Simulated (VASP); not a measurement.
Method: PBE GGA, VASP's PBE PAW potentials (set 64) (plane waves; VASP).

Input for VASP

INCAR:
```
ISMEAR = 0   ! Gaussian
LORBIT = 11   ! lm-projected
LCHARG = .False.
EDIFFG = -0.01   ! ionic stop
ISIF = 3   ! ions, shape and volume
ALGO = Normal   ! blocked Davidson
LWAVE = .False.
GGA = PE
EDIFF = 1E-6   ! SCF stop (eV)
ISPIN = 2   ! spin-polarised
IBRION = 2   ! conjugate gradients
SYSTEM = MnO2
SIGMA = 0.272   ! width (eV)
PREC = Accurate
LREAL = .False.   ! projection in real space or not
ENCUT = 400
LMAXMIX = 4   ! l cut-off of mixed one-centre charges
NSW = 50   ! most ionic steps
NELM = 100   ! most electronic steps
LASPH = .True.
```

POSCAR:
```
MnO2
1.0
  4.4444240000   0.0000000000   0.0000000000
  0.0000000000   4.4444240000   0.0000000000
  0.0000000000   0.0000000000   2.8957510000
Mn O
2 4
direct
  0.0000000000   0.0000000000   0.0000000000
  0.5000000000   0.5000000000   0.5000000000
  0.3049200000   0.3049200000   0.0000000000
  0.6950800000   0.6950800000   0.0000000000
  0.1950800000   0.8049200000   0.5000000000
  0.8049200000   0.1950800000   0.5000000000
```

**KPOINTS**
```
Automatic mesh
0
Gamma
5 5 7
0 0 0
```

POTCAR, in this order: Mn_pv O (PBE.64 set). Program: vasp_std. The INCAR's line for the spin-polarised start is left out here.

Output of the run:

File OSZICAR:
```
       N       E                     dE             d eps       ncg     rms          rms(c)
DAV:   1     0.560352084871E+03    0.56035E+03   -0.24485E+04  3416   0.149E+03
DAV:   2    -0.129331056689E+02   -0.57329E+03   -0.52436E+03  3656   0.460E+02
DAV:   3    -0.631591688546E+02   -0.50226E+02   -0.49571E+02  3434   0.151E+02
DAV:   4    -0.640359086607E+02   -0.87674E+00   -0.87469E+00  3460   0.212E+01
DAV:   5    -0.640474146568E+02   -0.11506E-01   -0.11501E-01  3504   0.253E+00    0.434E+01
DAV:   6    -0.599893593116E+02    0.40581E+01   -0.11280E+02  3758   0.103E+02    0.567E+01
DAV:   7    -0.503351004436E+02    0.96543E+01   -0.70411E+01  3420   0.108E+02    0.212E+01
DAV:   8    -0.486050453976E+02    0.17301E+01   -0.71735E+00  3382   0.225E+01    0.103E+01
DAV:   9    -0.477951130622E+02    0.80993E+00   -0.16202E+00  4162   0.152E+01    0.361E+00
DAV:  10    -0.478131757973E+02   -0.18063E-01   -0.32372E-01  3428   0.379E+00    0.208E+00
DAV:  11    -0.478079577683E+02    0.52180E-02   -0.40378E-02  3426   0.198E+00    0.101E+00
DAV:  12    -0.478068373311E+02    0.11204E-02   -0.77670E-03  3470   0.855E-01    0.482E-01
DAV:  13    -0.478059005249E+02    0.93681E-03   -0.10252E-03  3868   0.414E-01    0.214E-01
DAV:  14    -0.478056921686E+02    0.20836E-03   -0.76602E-04  3426   0.348E-01    0.388E-02
DAV:  15    -0.478057205056E+02   -0.28337E-04   -0.12614E-04  3554   0.885E-02    0.335E-02
DAV:  16    -0.478057191824E+02    0.13232E-05   -0.12904E-05  3210   0.337E-02    0.204E-02
DAV:  17    -0.478057181301E+02    0.10523E-05   -0.38986E-06  2300   0.240E-02    0.427E-03
DAV:  18    -0.478057181511E+02   -0.21027E-07   -0.16788E-06  2020   0.101E-02
   1 F= -.47805718E+02 E0= -.47785454E+02  d E =-.478057E+02  mag=     5.9648
       N       E                     dE             d eps       ncg     rms          rms(c)
DAV:   1    -0.502187469936E+02   -0.24130E+01   -0.43984E+01  3386   0.715E+01    0.163E+01
DAV:   2    -0.489339522199E+02    0.12848E+01   -0.99234E+00  3352   0.431E+01    0.154E+01
DAV:   3    -0.479450450348E+02    0.98891E+00   -0.49705E+00  3782   0.290E+01    0.578E+00
DAV:   4    -0.477694975795E+02    0.17555E+00   -0.14417E+00  3356   0.114E+01    0.192E+00
DAV:   5    -0.477606771684E+02    0.88204E-02   -0.60438E-02  3464   0.178E+00    0.102E+00
DAV:   6    -0.477583189658E+02    0.23582E-02   -0.96934E-03  3406   0.709E-01    0.491E-01
DAV:   7    -0.477578330562E+02    0.48591E-03   -0.16759E-03  3628   0.536E-01    0.163E-01
DAV:   8    -0.477577891882E+02    0.43868E-04   -0.38526E-04  3502   0.234E-01    0.574E-02
DAV:   9    -0.477577830757E+02    0.61125E-05   -0.82143E-05  3922   0.886E-02    0.301E-02
DAV:  10    -0.477577828561E+02    0.21964E-06   -0.26973E-05  3400   0.386E-02    0.198E-02
DAV:  11    -0.477577831902E+02   -0.33412E-06   -0.59380E-06  3258   0.202E-02
   2 F= -.47757783E+02 E0= -.47733448E+02  d E =0.479350E-01  mag=     5.8414
       N       E                     dE             d eps       ncg     rms          rms(c)
DAV:   1    -0.488533905856E+02   -0.10956E+01   -0.16607E+01  3378   0.451E+01    0.107E+01
DAV:   2    -0.492845993956E+02   -0.43121E+00   -0.91790E+00  3356   0.439E+01    0.142E+01
DAV:   3    -0.478929723596E+02    0.13916E+01   -0.14504E+00  3616   0.196E+01    0.300E+00
DAV:   4    -0.478808449660E+02    0.12127E-01   -0.82793E-01  3706   0.689E+00    0.248E+00
DAV:   5    -0.478481561511E+02    0.32689E-01   -0.12788E-01  3346   0.428E+00    0.715E-01
DAV:   6    -0.478453341376E+02    0.28220E-02   -0.38037E-02  3426   0.125E+00    0.375E-01
DAV:   7    -0.478440645153E+02    0.12696E-02   -0.72184E-03  3474   0.927E-01    0.143E-01
DAV:   8    -0.478440612073E+02    0.33079E-05   -0.89081E-04  3374   0.242E-01    0.370E-02
DAV:   9    -0.478440708786E+02   -0.96712E-05   -0.30298E-05  3866   0.629E-02    0.215E-02
DAV:  10    -0.478440718368E+02   -0.95819E-06   -0.12085E-05  3140   0.340E-02    0.860E-03
DAV:  11    -0.478440722220E+02   -0.38524E-06   -0.65785E-07  1708   0.883E-03
   3 F= -.47844072E+02 E0= -.47824001E+02  d E =-.383541E-01  mag=     5.9232
       N       E                     dE             d eps       ncg     rms          rms(c)
DAV:   1    -0.478442526965E+02   -0.18086E-03   -0.29342E-03  3386   0.590E-01    0.136E-01
DAV:   2    -0.478442360433E+02    0.16653E-04   -0.10315E-03  3362   0.470E-01    0.166E-01
DAV:   3    -0.478440848078E+02    0.15124E-03   -0.29329E-04  3690   0.264E-01    0.330E-02
DAV:   4    -0.478440826348E+02    0.21730E-05   -0.10295E-04  3332   0.559E-02    0.191E-02
DAV:   5    -0.478440803808E+02    0.22540E-05   -0.44426E-06  2886   0.216E-02    0.811E-03
DAV:   6    -0.478440801804E+02    0.20041E-06   -0.39662E-06  2824   0.126E-02
   4 F= -.47844080E+02 E0= -.47823978E+02  d E =-.383620E-01  mag=     5.9222
       N       E                     dE             d eps       ncg     rms          rms(c)
DAV:   1    -0.478447274253E+02   -0.64704E-03   -0.25055E-01  3392   0.303E+00    0.265E-01
DAV:   2    -0.478450961789E+02   -0.36875E-03   -0.84814E-03  3556   0.102E+00    0.323E-01
DAV:   3    -0.478446049837E+02    0.49120E-03   -0.12426E-03  3608   0.521E-01    0.775E-02
DAV:   4    -0.478445729139E+02    0.32070E-04   -0.34777E-04  3392   0.116E-01    0.361E-02
DAV:   5    -0.478445688211E+02    0.40928E-05   -0.28731E-05  4050   0.513E-02    0.215E-02
DAV:   6    -0.478445680430E+02    0.77802E-06   -0.87116E-06  3146   0.310E-02
   5 F= -.47844568E+02 E0= -.47824252E+02  d E =-.487863E-03  mag=     5.9202
```

**OUTCAR**
```
------------------------ aborting loop because EDIFF is reached ----------------------------------------
  FORCE on cell =-STRESS in cart. coord.  units (eV):
  Direction    XX          YY          ZZ          XY          YZ          ZX
  --------------------------------------------------------------------------------------
  Total        0.0345162      0.0345162     -0.0320786      0.0000000      0.0000000      0.0000000
  in kB        0.9943741      0.9943741     -0.9241496      0.0000000      0.0000000      0.0000000
  external PRESSURE =       0.3548662 kB  Pullay stress =       0.0000000 kB
  volume of cell :       55.61
      direct lattice vectors                 reciprocal lattice vectors
     4.405581580 -0.000000000  0.000000000     0.226984788 -0.000000000  0.000000000
     0.000000000  4.405581580  0.000000000     0.000000000  0.226984788  0.000000000
     0.000000000  0.000000000  2.865349227     0.000000000  0.000000000  0.348997599
 POSITION                                       TOTAL-FORCE (eV/Angst)
 -----------------------------------------------------------------------------------
      0.00000      0.00000      2.86535         0.000000      0.000000     -0.000000
      2.20279      2.20279      1.43267        -0.000000      0.000000     -0.000000
      1.34226      1.34226      0.00000         0.001974      0.001974      0.000000
      3.06332      3.06332      0.00000        -0.001974     -0.001974     -0.000000
      0.86053      3.54505      1.43267        -0.001974      0.001974     -0.000000
      3.54505      0.86053      1.43267         0.001974     -0.001974     -0.000000
 -----------------------------------------------------------------------------------
    total drift:                               -0.000000      0.000000      0.000000
  FREE ENERGIE OF THE ION-ELECTRON SYSTEM (eV)
  ---------------------------------------------------
  free  energy   TOTEN  =       -47.8445680430 eV

  energy  without entropy=      -47.8039368880  energy(sigma->0) =      -47.82425247

 total charge

# of ion       s       p       d       tot
------------------------------------------
    1        0.354   6.468   4.900  11.722
    2        0.354   6.468   4.900  11.722
    3        1.592   3.476   0.000   5.067
    4        1.592   3.476   0.000   5.067
    5        1.592   3.476   0.000   5.067
    6        1.592   3.476   0.000   5.067
--------------------------------------------------
tot          7.074  26.839   9.800  43.713

 magnetization (x)

# of ion       s       p       d       tot
------------------------------------------
    1        0.017   0.029   2.628   2.674
    2        0.017   0.029   2.628   2.674
    3        0.001   0.089   0.000   0.090
    4        0.001   0.089   0.000   0.090
    5        0.001   0.089   0.000   0.090
    6        0.001   0.089   0.000   0.090
--------------------------------------------------
tot          0.039   0.415   5.255   5.710

 reached required accuracy - stopping structural energy minimisation
```
(Selected blocks of OUTCAR.)

**CONTCAR**
```
MnO2
   1.00000000000000
     4.4055815803289375   -0.0000000000000000    0.0000000000000000
     0.0000000000000000    4.4055815803289375    0.0000000000000000
     0.0000000000000000    0.0000000000000000    2.8653492267788501
  Mn              O
     2     4
Direct
     0.0000000000000000    0.0000000000000000    1.0000000000000000
     0.5000000000000000    0.5000000000000000    0.5000000000000000
     0.3046723554384810    0.3046723554384810    0.0000000000000000
     0.6953276445615189    0.6953276445615189    0.0000000000000000
     0.1953276445615190    0.8046723554384811    0.5000000000000000
     0.8046723554384811    0.1953276445615190    0.5000000000000000
```

At this cut-off the stress carries a Pulay error, which pulls relaxed volumes low. Energy and stress use the plane-wave basis of the starting cell. The run has a spin-polarised start. Other spin orders were not tried in this run.

The structure comes from a computed database's MnO2 entry; how it stands against other phases isn't given here. This run relaxes it. Symmetry was kept, so distortions that lower it aren't found. The k-mesh is coarse (spacing up to 0.31 per Å, 2π included), so the numbers may not be converged in it. The run is one of a series of settings (EDIFFG = -0.01, IBRION = 2, ISIF = 3, NSW = 50 against the base run), some of them coarse on purpose.
